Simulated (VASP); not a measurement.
These are TPSS meta-GGA, VASP's PBE PAW potentials (set 64) (plane waves; VASP) values and carry that method's errors.

The input files of a VASP run:

File POSCAR:
```
Na2S
6.4482110
  0.0000000000   0.5000000204   0.5000000204
  0.5000000204   0.0000000000   0.5000000204
  0.5000000204   0.5000000204   0.0000000000
Na S
2 1
Cartesian
  0.2500000102   0.2500000102   0.2500000102
  0.7500000306   0.7500000306   0.7500000306
  0.0000000000   0.0000000000   0.0000000000
```

### KPOINTS
```
kpoints
0
Gamma
  6 6 6
0 0 0
```

INCAR:
```
EDIFF = 1E-7   ! SCF stop (eV)
ALGO = Normal
LASPH = T
LCHARG = F
METAGGA = TPSS
PREC = Accurate
SYSTEM = Na2S
ISIF = 2   ! forces and stress, cell fixed
LREAL = F
LWAVE = F
SIGMA = 0.05   ! width (eV)
LMIXTAU = T
ISMEAR = 0   ! Gaussian
ENCUT = 520   ! plane-wave cut-off (eV)
NELM = 100
```

POTCAR, in this order: Na_pv S (PBE.64 set). Program: vasp_std.

What VASP printed:

### OSZICAR
```
       N       E                     dE             d eps       ncg     rms          rms(c)
DAV:   1     0.147207624129E+03    0.14721E+03   -0.10922E+04   448   0.158E+03
DAV:   2    -0.571586156254E+01   -0.15292E+03   -0.15056E+03   478   0.406E+02
DAV:   3    -0.179164550058E+02   -0.12201E+02   -0.12144E+02   550   0.114E+02
DAV:   4    -0.181296844096E+02   -0.21323E+00   -0.21308E+00   562   0.163E+01
DAV:   5    -0.181337490822E+02   -0.40647E-02   -0.40646E-02   590   0.218E+00    0.432E+00
DAV:   6    -0.219007830490E+02   -0.37670E+01   -0.49283E+00   448   0.332E+01    0.188E+00
DAV:   7    -0.209179263112E+02    0.98286E+00   -0.15944E+00   550   0.224E+01    0.175E+00
DAV:   8    -0.220919490115E+02   -0.11740E+01   -0.39171E-01   502   0.111E+01    0.135E+00
DAV:   9    -0.220936362840E+02   -0.16873E-02   -0.73052E-03   538   0.127E+00    0.125E+00
DAV:  10    -0.221276945915E+02   -0.34058E-01   -0.54359E-02   448   0.251E+00    0.428E-01
DAV:  11    -0.221343223180E+02   -0.66277E-02   -0.73019E-03   448   0.899E-01    0.373E-01
DAV:  12    -0.221257875289E+02    0.85348E-02   -0.76508E-03   448   0.941E-01    0.127E-01
DAV:  13    -0.221359408872E+02   -0.10153E-01   -0.56420E-03   448   0.656E-01    0.128E-01
DAV:  14    -0.221359172244E+02    0.23663E-04   -0.39061E-04   460   0.241E-01    0.790E-02
DAV:  15    -0.221351205645E+02    0.79666E-03   -0.10403E-03   448   0.270E-01    0.267E-02
DAV:  16    -0.221361254782E+02   -0.10049E-02   -0.10034E-03   448   0.268E-01    0.183E-02
DAV:  17    -0.221363257879E+02   -0.20031E-03   -0.62439E-05   460   0.910E-02    0.654E-03
DAV:  18    -0.221363323487E+02   -0.65608E-05   -0.51145E-06   520   0.301E-02    0.772E-03
DAV:  19    -0.221363321649E+02    0.18376E-06   -0.75910E-07   514   0.116E-02    0.169E-03
DAV:  20    -0.221363342776E+02   -0.21127E-05   -0.68515E-07   454   0.115E-02    0.798E-04
DAV:  21    -0.221363343715E+02   -0.93866E-07   -0.82696E-08   320   0.353E-03
   1 F= -.22136334E+02 E0= -.22136334E+02  d E =-.122685E-14
```

**OUTCAR**
```
------------------------ aborting loop because EDIFF is reached ----------------------------------------
  FORCE on cell =-STRESS in cart. coord.  units (eV):
  Direction    XX          YY          ZZ          XY          YZ          ZX
  --------------------------------------------------------------------------------------
  Total        0.8106540      0.8106540      0.8106540      0.0000000      0.0000000      0.0000000
  in kB       19.3770788     19.3770788     19.3770788      0.0000000      0.0000000      0.0000000
  external PRESSURE =      19.3770788 kB  Pullay stress =       0.0000000 kB
  volume of cell :       67.03
      direct lattice vectors                 reciprocal lattice vectors
     0.000000000  3.224105632  3.224105632    -0.155081768  0.155081768  0.155081768
     3.224105632  0.000000000  3.224105632     0.155081768 -0.155081768  0.155081768
     3.224105632  3.224105632  0.000000000     0.155081768  0.155081768 -0.155081768
 POSITION                                       TOTAL-FORCE (eV/Angst)
 -----------------------------------------------------------------------------------
      1.61205      1.61205      1.61205         0.000000      0.000000     -0.000000
      4.83616      4.83616      4.83616         0.000000     -0.000000      0.000000
      0.00000      0.00000      0.00000        -0.000000     -0.000000     -0.000000
 -----------------------------------------------------------------------------------
    total drift:                                0.000000      0.000000      0.000000
  FREE ENERGIE OF THE ION-ELECTRON SYSTEM (eV)
  ---------------------------------------------------
  free  energy   TOTEN  =       -22.1363343715 eV

  energy  without entropy=      -22.1363343715  energy(sigma->0) =      -22.13633437
```
(Selected blocks of OUTCAR.)

The compound is Na2S in the antifluorite structure. This cell is one point of a volume scan, at 0.94 of the reference volume.
